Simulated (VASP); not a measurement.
Computed with PBE GGA with D3 dispersion (zero damping), VASP's PBE PAW potentials (set 64) (plane waves; VASP 6.6.1).

VASP input:

### POSCAR
```
Ir
2.7135850
  0.0000000000   0.7071067292   0.7071067292
  0.7071067292   0.0000000000   0.7071067292
  0.7071067292   0.7071067292   0.0000000000
Ir
1
Cartesian
  0.0000000000   0.0000000000   0.0000000000
```

### INCAR
```
SYSTEM = Ir
PREC = Accurate; ENCUT = 520; LREAL = .FALSE.
LASPH = .TRUE.; ICHARG = 11
EDIFF = 1E-7; NELM = 100; ALGO = Normal
LMAXMIX = 6
ISMEAR = 0; SIGMA = 0.05
GGA = PE; IVDW = 11
LWAVE = .FALSE.; LCHARG = .FALSE.; LORBIT = 11
```

### KPOINTS
```
k-points along high-symmetry lines
15
Line-mode
Reciprocal
  0.000000   0.000000   0.000000 ! GAMMA
  0.500000   0.000000   0.500000 ! X

  0.500000   0.000000   0.500000 ! X
  0.625000   0.250000   0.625000 ! U

  0.375000   0.375000   0.750000 ! K
  0.000000   0.000000   0.000000 ! GAMMA

  0.000000   0.000000   0.000000 ! GAMMA
  0.500000   0.500000   0.500000 ! L

  0.500000   0.500000   0.500000 ! L
  0.500000   0.250000   0.750000 ! W

  0.500000   0.250000   0.750000 ! W
  0.500000   0.000000   0.500000 ! X
```

POTCAR, in this order: Ir (PBE.64 set). Program: vasp_std. Read from the step before: CHGCAR.

The resulting files:

OUTCAR:
```
 ion  position               nearest neighbor table
   1  0.000  0.000  0.000-
  LATTYP: Found a face centered cubic cell.
 ALAT       =     3.8375884276
 Subroutine PRICEL returns:
 Original cell was already a primitive cell.
 Subroutine GETGRP returns: Found 48 space group operations
The static configuration has the point symmetry O_h .
The dynamic configuration has the point symmetry O_h .
 Subroutine INISYM returns: Found 48 space group operations
   k-points           NKPTS =     90   k-points in BZ     NKDIM =     90   number of bands    NBANDS=      8
   number of dos      NEDOS =    301   number of ions     NIONS =      1
   total plane-waves  NPLWV =   8000
   dimension x,y,z NGX =    20 NGY =   20 NGZ =   20
   dimension x,y,z NGXF=    40 NGYF=   40 NGZF=   40
   ions per type =               1
   PREC   = accura    normal or accurate (medium, high low for compatibility)
   ISTART =      0    job   : 0-new  1-cont  2-samecut
   ICHARG =     11    charge: 1-file 2-atom 10-const
   ISPIN  =      1    spin polarized calculation?
   LNONCOLLINEAR =      F non collinear calculations
   LSORBIT =      F    spin-orbit coupling
   INIWAV =      1    electr: 0-lowe 1-rand  2-diag
   ENCUT  =  520.0 eV  38.22 Ry    6.18 a.u.   5.05  5.05  5.05*2*pi/ulx,y,z
   NELM   =    100;   NELMIN=  2; NELMDL= -5     # of ELM steps
...
```

OSZICAR:
```
       N       E                     dE             d eps       ncg     rms          rms(c)
DAV:   1     0.474331913901E+02    0.47433E+02   -0.44683E+03  1456   0.102E+03
DAV:   2    -0.808962948712E+01   -0.55523E+02   -0.52553E+02  1464   0.215E+02
DAV:   3    -0.875605059934E+01   -0.66642E+00   -0.66448E+00  1992   0.313E+01
DAV:   4    -0.876054540892E+01   -0.44948E-02   -0.44938E-02  1880   0.191E+00
DAV:   5    -0.876059845337E+01   -0.53044E-04   -0.53045E-04  2080   0.140E-01
DAV:   6    -0.876059925948E+01   -0.80612E-06   -0.80657E-06  1992   0.889E-03
DAV:   7    -0.876059926845E+01   -0.89676E-08   -0.85763E-08  2056   0.628E-04
   1 F= -.94813175E+01 E0= -.94804285E+01  d E =-.177816E-02
```

OUTCAR:
```
 val. band max:       10.8811841048   @ k =   0.5268   0.0536   0.5268

 cond. band min:      10.9189531241   @ k =   0.3929   0.0000   0.3929



 k-point     1 :       0.0000    0.0000    0.0000
  band No.  band energies     occupation
      1      -0.7047      2.00000
      2       6.5333      2.00000
      3       6.5333      2.00000
      4       6.5333      2.00000
      5       9.2278      2.00000
      6       9.2278      2.00000
      7      24.7511      0.00000
      8      30.3463      0.00000

 k-point     2 :       0.0357    0.0000    0.0357
  band No.  band energies     occupation
      1      -0.6284      2.00000
      2       6.4739      2.00000
      3       6.5761      2.00000
      4       6.5761      2.00000
      5       9.1596      2.00000
      6       9.2503      2.00000
      7      24.8848      0.00000
      8      30.0738      0.00000

 k-point     3 :       0.0714    0.0000    0.0714
  band No.  band energies     occupation
      1      -0.4021      2.00000
      2       6.3026      2.00000
      3       6.7044      2.00000
      4       6.7044      2.00000
      5       8.9624      2.00000
      6       9.3172      2.00000
      7      25.2773      0.00000
      8      29.5094      0.00000

 k-point     4 :       0.1071    0.0000    0.1071
  band No.  band energies     occupation
      1      -0.0344      2.00000
      2       6.0379      2.00000
      3       6.9168      2.00000
      4       6.9168      2.00000
      5       8.6577      2.00000
      6       9.4264      2.00000
      7      25.9052      0.00000
      8      28.9676      0.00000

 k-point     5 :       0.1429    0.0000    0.1429
  band No.  band energies     occupation
      1       0.4583      2.00000
      2       5.7051      2.00000
      3       7.2112      2.00000
      4       7.2112      2.00000
      5       8.2819      2.00000
      6       9.5739      2.00000
      7      26.7344      0.00000
      8      28.5761      0.00000
...
```

The density is held fixed in this step, so its total energy and stress have no physical meaning. Unless said otherwise, spin-orbit coupling is left out, though it shifts the bands of the heavy elements here.

Ir in the fcc structure is a metal: the printed band maximum and minimum are only the levels next to the Fermi level at the sampled points of the path, not the edges of a gap. The Fermi level and occupations here also come from the path alone, not from a full mesh. It was relaxed first.
